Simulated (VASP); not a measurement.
These are PBEsol GGA, VASP's PBE PAW potentials (set 64) (plane waves; VASP) values and carry that method's errors.

VASP input:

### POSCAR
```
PtAl2
1.0
  0.0000000000   2.8397712486   2.8397712486
  2.8397712486   0.0000000000   2.8397712486
  2.8397712486   2.8397712486   0.0000000000
Al Pt
2 1
Cartesian
  1.4198856243   1.4198856243   1.4198856243
  4.2596568729   4.2596568729   4.2596568729
  2.8397712486   2.8397712486   5.6795424972
```

**INCAR**
```
SYSTEM = PtAl2
PREC = Accurate
ENCUT = 500
EDIFF = 1E-6
NELM = 100
ALGO = Normal
LREAL = .FALSE.
LASPH = .TRUE.
ISMEAR = 1
SIGMA = 0.1
GGA = PS
LMAXMIX = 6
LWAVE = .FALSE.
LCHARG = .FALSE.
IBRION = 2
ISIF = 3
NSW = 40
EDIFFG = -0.02
PSTRESS = 200
```

**KPOINTS**
```
Automatic mesh
0
G
9 9 9
0 0 0
```

POTCAR, in this order: Al Pt (PBE.64 set). Program: vasp_std.

Unless said otherwise, spin-orbit coupling is left out, though it shifts the bands of the heavy elements here.

Estimate the energy per atom (σ→0, without the PV term) and band gap (on the k-mesh).

```json
{
 "energy per atom (σ→0)": "-5.823 eV/atom",
 "band gap (on the k-mesh)": "none (metal, semimetal or under 0.01 eV)"
}
```

### OSZICAR
```
...
DAV:   6    -0.176012305661E+02    0.59113E+00   -0.26115E+00   976   0.162E+01    0.280E+00
DAV:   7    -0.175085269355E+02    0.92704E-01   -0.14890E-01   928   0.403E+00    0.197E+00
DAV:   8    -0.174687176878E+02    0.39809E-01   -0.26785E-02   952   0.157E+00    0.283E-01
DAV:   9    -0.174685438474E+02    0.17384E-03   -0.15874E-03  1008   0.386E-01    0.180E-01
DAV:  10    -0.174685605580E+02   -0.16711E-04   -0.21163E-04   980   0.131E-01    0.160E-02
DAV:  11    -0.174685589749E+02    0.15831E-05   -0.66969E-06  1048   0.279E-02    0.902E-03
DAV:  12    -0.174685589760E+02   -0.10754E-08   -0.51126E-07   628   0.600E-03
   1 F= -.11751147E+02 E0= -.11751121E+02  d E =-.117511E+02
```

The compound is PtAl2 in the fluorite structure. It was relaxed first under an external pressure of 20 GPa. F and E0 in the last line of OSZICAR include the PV term, while the energies in the DAV lines don't.
